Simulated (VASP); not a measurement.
Computed with PBE GGA, VASP's PBE PAW potentials (set 64) (plane waves; VASP).

The input files of a VASP run:

File KPOINTS:
```
Automatic mesh
0
Gamma
7 7 7
0 0 0
```

**INCAR**
```
! general
SYSTEM   =  V3Si
PREC     =  Accurate
ENCUT    =  500
LREAL    =  .False.
LASPH    =  .True.

! electronic loop
EDIFF    =  1E-6
NELM     =  100
ALGO     =  Normal
LMAXMIX  =  4

! smearing
ISMEAR   =  1
SIGMA    =  0.1

! functional
GGA      =  PE

! ions
IBRION   =  2
NSW      =  40
ISIF     =  3
EDIFFG   =  -0.02
PSTRESS  =  200

! output
LWAVE    =  .False.
LCHARG   =  .False.
```

File POSCAR:
```
V3Si
1.0
  4.5696943434   0.0000000000   0.0000000000
  0.0000000000   4.5696943434   0.0000000000
  0.0000000000   0.0000000000   4.5696943434
V Si
6 2
Cart
  1.1424235859   0.0000000000   2.2848471717
  2.2848471717   1.1424235859   0.0000000000
  2.2848471717   3.4272707576   0.0000000000
  3.4272707576   0.0000000000   2.2848471717
  0.0000000000   2.2848471717   3.4272707576
  0.0000000000   2.2848471717   1.1424235859
  2.2848471717   2.2848471717   2.2848471717
  0.0000000000   0.0000000000   0.0000000000
```

POTCAR, in this order: V_sv Si (PBE.64 set). Program: vasp_std.

Output

OSZICAR:
```
       N       E                     dE             d eps       ncg     rms          rms(c)
DAV:   1     0.135294860842E+04    0.13529E+04   -0.49060E+04  2048   0.188E+03
DAV:   2     0.111142089055E+02   -0.13418E+04   -0.13220E+04  2040   0.647E+02
DAV:   3    -0.745342446012E+02   -0.85648E+02   -0.83456E+02  2629   0.174E+02
DAV:   4    -0.770642117395E+02   -0.25300E+01   -0.25054E+01  2576   0.285E+01
DAV:   5    -0.771065473438E+02   -0.42336E-01   -0.42238E-01  2528   0.360E+00    0.571E+01
DAV:   6    -0.683580088591E+02    0.87485E+01   -0.67118E+01  2284   0.497E+01    0.835E+00
DAV:   7    -0.680987629402E+02    0.25925E+00   -0.26148E+00  2397   0.102E+01    0.752E+00
DAV:   8    -0.680230913905E+02    0.75672E-01   -0.30112E-01  2399   0.217E+00    0.714E-01
DAV:   9    -0.680197487244E+02    0.33427E-02   -0.15748E-02  2600   0.576E-01    0.503E-01
DAV:  10    -0.680191930413E+02    0.55568E-03   -0.27449E-03  2589   0.334E-01    0.127E-01
DAV:  11    -0.680192018350E+02   -0.87937E-05   -0.80717E-05  2536   0.570E-02    0.431E-02
DAV:  12    -0.680191907570E+02    0.11078E-04   -0.69787E-06  1936   0.171E-02    0.166E-02
DAV:  13    -0.680191913969E+02   -0.63995E-06   -0.19237E-06  1720   0.566E-03
   1 F= -.56107296E+02 E0= -.56105570E+02  d E =-.561073E+02
       N       E                     dE             d eps       ncg     rms          rms(c)
DAV:   1    -0.679934868581E+02    0.25704E-01   -0.44056E-01  2126   0.573E+00    0.166E+00
DAV:   2    -0.679752688414E+02    0.18218E-01   -0.13981E-01  2188   0.243E+00    0.345E-01
DAV:   3    -0.679745833683E+02    0.68547E-03   -0.33270E-03  2268   0.341E-01    0.159E-01
DAV:   4    -0.679744009830E+02    0.18239E-03   -0.17840E-03  2266   0.137E-01    0.402E-02
DAV:   5    -0.679743691090E+02    0.31874E-04   -0.16138E-04  2522   0.571E-02    0.350E-02
DAV:   6    -0.679743687446E+02    0.36440E-06   -0.12902E-05  2384   0.233E-02    0.760E-03
DAV:   7    -0.679743670870E+02    0.16576E-05   -0.10409E-05  1901   0.998E-03    0.238E-03
DAV:   8    -0.679743664238E+02    0.66319E-06   -0.38588E-07  1296   0.381E-03
   2 F= -.56106916E+02 E0= -.56105235E+02  d E =0.380306E-03
       N       E                     dE             d eps       ncg     rms          rms(c)
DAV:   1    -0.680133090926E+02   -0.38942E-01   -0.19901E-01  2117   0.385E+00    0.111E+00
DAV:   2    -0.680050958966E+02    0.82132E-02   -0.64471E-02  2157   0.164E+00    0.233E-01
DAV:   3    -0.680047638629E+02    0.33203E-03   -0.16024E-03  2177   0.235E-01    0.105E-01
DAV:   4    -0.680046787512E+02    0.85112E-04   -0.82725E-04  2251   0.931E-02    0.276E-02
DAV:   5    -0.680046622744E+02    0.16477E-04   -0.76357E-05  2412   0.397E-02    0.232E-02
DAV:   6    -0.680046610716E+02    0.12027E-05   -0.59480E-06  1804   0.163E-02    0.522E-03
DAV:   7    -0.680046606382E+02    0.43342E-06   -0.47875E-06  1850   0.807E-03
   3 F= -.56107420E+02 E0= -.56105710E+02  d E =-.124450E-03
```

### OUTCAR
```
------------------------ aborting loop because EDIFF is reached ----------------------------------------
  FORCE on cell =-STRESS in cart. coord.  units (eV):
  Direction    XX          YY          ZZ          XY          YZ          ZX
  --------------------------------------------------------------------------------------
  Total       11.8907816     11.8907816     11.8907816     -0.0000000      0.0000000      0.0000000
  in kB      199.8914285    199.8914285    199.8914285     -0.0000000      0.0000000      0.0000000
  external PRESSURE =      -0.1085715 kB  Pullay stress =     200.0000000 kB
  volume of cell :       95.31
      direct lattice vectors                 reciprocal lattice vectors
     4.567819542 -0.000000000 -0.000000000     0.218922834  0.000000000  0.000000000
     0.000000000  4.567819542 -0.000000000     0.000000000  0.218922834 -0.000000000
     0.000000000  0.000000000  4.567819542     0.000000000  0.000000000  0.218922834
  FREE ENERGIE OF THE ION-ELECTRON SYSTEM (eV)
  ---------------------------------------------------
  free  energy   TOTEN  =       -68.0046606382 eV

  energy  without entropy=      -67.9995284259  energy(sigma->0) =      -68.00294990
  enthalpy is  TOTEN    =       -56.1074204939 eV   P V=       11.8972401443

 reached required accuracy - stopping structural energy minimisation
```
(Selected blocks of OUTCAR.)

File CONTCAR:
```
V3Si
   1.00000000000000
     4.5678195422125603   -0.0000000000000000   -0.0000000000000000
     0.0000000000000000    4.5678195422125603   -0.0000000000000000
     0.0000000000000000    0.0000000000000000    4.5678195422125603
  V               Si
     6     2
Direct
     0.2500000000000000    0.0000000000000000    0.5000000000000000
     0.5000000000000000    0.2500000000000000    0.0000000000000000
     0.5000000000000000    0.7500000000000000    0.0000000000000000
     0.7500000000000000    0.0000000000000000    0.5000000000000000
     0.0000000000000000    0.5000000000000000    0.7500000000000000
     0.0000000000000000    0.5000000000000000    0.2500000000000000
     0.5000000000000000    0.5000000000000000    0.5000000000000000
     0.0000000000000000    0.0000000000000000    0.0000000000000000
```

OUTCAR:
```
 val. band max:       11.4220981252   @ k =   0.4286   0.2857   0.1429

 cond. band min:      11.4436515853   @ k =   0.0000   0.0000   0.0000


 Fermi energy:        11.4426532269

 k-point     1 :       0.0000    0.0000    0.0000
  band No.  band energies     occupation
      1     -52.2377      2.00000
      2     -52.1262      2.00000
      3     -52.1262      2.00000
      4     -51.8397      2.00000
      5     -51.8397      2.00000
      6     -51.8397      2.00000
      7     -26.9385      2.00000
      8     -26.9385      2.00000
      9     -26.7763      2.00000
     10     -26.1816      2.00000
     11     -26.1816      2.00000
     12     -26.1816      2.00000
     13     -25.7982      2.00000
     14     -25.7982      2.00000
     15     -25.7982      2.00000
     16     -25.7733      2.00000
     17     -25.7733      2.00000
     18     -25.7733      2.00000
     19     -25.6780      2.00000
     20     -25.6780      2.00000
     21     -25.6780      2.00000
     22     -25.1400      2.00000
     23     -25.1400      2.00000
     24     -25.1400      2.00000
     25       1.1706      2.00000
     26       3.5500      2.00000
     27       7.6097      2.00000
     28       7.6097      2.00000
     29       7.6097      2.00000
     30       8.0796      2.00000
     31       8.0796      2.00000
     32       8.0796      2.00000
     33       8.7337      2.00000
     34       8.7337      2.00000
     35       9.4099      2.00000
     36       9.4099      2.00000
     37       9.4099      2.00000
     38       9.5133      2.00000
     39      10.3794      2.00000
     40      10.7623      2.00000
     41      10.7623      2.00000
     42      10.7623      2.00000
     43      11.4437      0.98310
     44      11.4437      0.98310
     45      13.6831      0.00000
     46      13.6831      0.00000
     47      13.6831      0.00000
     48      14.4371      0.00000
     49      14.4371      0.00000
     50      14.6034      0.00000
     51      14.6043      0.00000
...
```

The compound is V3Si in the A15 structure. This run relaxes it under an external pressure of 20 GPa. Symmetry was kept, so distortions that lower it aren't found. The run is not spin-polarised, so no magnetic state was tried.
